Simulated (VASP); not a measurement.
Method: PBE GGA, VASP's PBE PAW potentials (set 64) (plane waves; VASP).

VASP input:

### KPOINTS
```
Automatic mesh
0
Monkhorst-Pack
8 8 8
0 0 0
```

**POSCAR**
```
K
1
   -2.6928000000     2.6928000000     2.6928000000
    2.6928000000    -2.6928000000     2.6928000000
    2.6928000000     2.6928000000    -2.6928000000
K
1
Direct
  0.0000000000   0.0000000000   0.0000000000
```

### INCAR
```
ALGO = Normal
EDIFF = 1E-6
ENCUT = 400
GGA = PE
ISIF = 2
ISMEAR = 1
LASPH = .TRUE.
LCHARG = .FALSE.
LREAL = .FALSE.
LWAVE = .FALSE.
NELM = 100
PREC = Accurate
SIGMA = 0.1
SYSTEM = K
```

POTCAR, in this order: K_sv (PBE.64 set). Program: vasp_std.

Output of the run:

### OSZICAR
```
       N       E                     dE             d eps       ncg     rms          rms(c)
DAV:   1     0.404668882627E+02    0.40467E+02   -0.31706E+03   416   0.682E+02
DAV:   2     0.928649411617E-02   -0.40458E+02   -0.40257E+02   424   0.197E+02
DAV:   3    -0.103085273403E+01   -0.10401E+01   -0.10394E+01   696   0.298E+01
DAV:   4    -0.104756036615E+01   -0.16708E-01   -0.16708E-01   616   0.293E+00
DAV:   5    -0.104762902846E+01   -0.68662E-04   -0.68663E-04   712   0.159E-01    0.183E+00
DAV:   6    -0.104790387120E+01   -0.27484E-03   -0.12294E-03   680   0.257E-01    0.113E+00
DAV:   7    -0.104829968549E+01   -0.39581E-03   -0.26734E-03   624   0.375E-01    0.519E-02
DAV:   8    -0.104836775622E+01   -0.68071E-04   -0.12614E-04   592   0.149E-01    0.165E-02
DAV:   9    -0.104837909163E+01   -0.11335E-04   -0.13051E-05   640   0.283E-02    0.573E-03
DAV:  10    -0.104837817257E+01    0.91906E-06   -0.19214E-06   576   0.134E-02
   1 F= -.10483782E+01 E0= -.10481826E+01  d E =-.586636E-03
```

File OUTCAR:
```
------------------------ aborting loop because EDIFF is reached ----------------------------------------
  FORCE on cell =-STRESS in cart. coord.  units (eV):
  Direction    XX          YY          ZZ          XY          YZ          ZX
  --------------------------------------------------------------------------------------
  Total       -0.0960574     -0.0960574     -0.0960574     -0.0000000     -0.0000000      0.0000000
  in kB       -1.9704672     -1.9704672     -1.9704672     -0.0000000     -0.0000000      0.0000000
  external PRESSURE =      -1.9704672 kB  Pullay stress =       0.0000000 kB
  volume of cell :       78.10
      direct lattice vectors                 reciprocal lattice vectors
    -2.692800000  2.692800000  2.692800000     0.000000000  0.185680333  0.185680333
     2.692800000 -2.692800000  2.692800000     0.185680333  0.000000000  0.185680333
     2.692800000  2.692800000 -2.692800000     0.185680333  0.185680333  0.000000000
 POSITION                                       TOTAL-FORCE (eV/Angst)
 -----------------------------------------------------------------------------------
      0.00000      0.00000      0.00000        -0.000000     -0.000000      0.000000
 -----------------------------------------------------------------------------------
    total drift:                               -0.000000     -0.000000      0.000000
  FREE ENERGIE OF THE ION-ELECTRON SYSTEM (eV)
  ---------------------------------------------------
  free  energy   TOTEN  =        -1.0483781726 eV

  energy  without entropy=       -1.0477915365  energy(sigma->0) =       -1.04818263
```
(Selected blocks of OUTCAR.)

OUTCAR:
```
 val. band max:       -0.2095919586   @ k =  -0.3125   0.3125   0.3125

 cond. band min:      -0.0569401537   @ k =  -0.3125   0.4375   0.1875


 Fermi energy:        -0.1888175200

 k-point     1 :       0.0625    0.0625    0.0625
  band No.  band energies     occupation
      1     -32.4166      2.00000
      2     -15.8826      2.00000
      3     -15.8714      2.00000
      4     -15.8714      2.00000
      5      -2.0432      2.00000
      6       3.5427      0.00000
      7       3.5427      0.00000
      8       4.1959      0.00000

 k-point     2 :       0.1875    0.0625    0.0625
  band No.  band energies     occupation
      1     -32.4156      2.00000
      2     -15.8998      2.00000
      3     -15.8782      2.00000
      4     -15.8715      2.00000
      5      -1.5102      2.00000
      6       2.6327      0.00000
      7       3.0808      0.00000
      8       4.5001      0.00000

 k-point     3 :       0.3125    0.0625    0.0625
  band No.  band energies     occupation
      1     -32.4146      2.00000
      2     -15.9156      2.00000
      3     -15.8862      2.00000
      4     -15.8717      2.00000
      5      -0.6764      2.00000
      6       1.5252     -0.00000
      7       2.7652      0.00000
      8       4.4970      0.00000

 k-point     4 :       0.4375    0.0625    0.0625
  band No.  band energies     occupation
      1     -32.4142      2.00000
      2     -15.9220      2.00000
      3     -15.8896      2.00000
      4     -15.8717      2.00000
      5       0.2946     -0.00000
      6       0.4625     -0.00000
      7       2.6554      0.00000
      8       4.3193      0.00000

 k-point     5 :      -0.0625    0.0625    0.0625
  band No.  band energies     occupation
      1     -32.4170      2.00000
      2     -15.8726      2.00000
      3     -15.8713      2.00000
      4     -15.8713      2.00000
      5      -2.2262      2.00000
      6       3.8778      0.00000
      7       3.8778      0.00000
...
```

The compound is K in the bcc structure. It is a metal: the space between "val. band max" and "cond. band min" in the output comes from the coarse k-mesh and is no band gap. The cell was not relaxed at this level. The run is one of a series of settings (KPOINTS 8×8×8 Monkhorst-Pack mesh against the base run), some of them coarse on purpose.
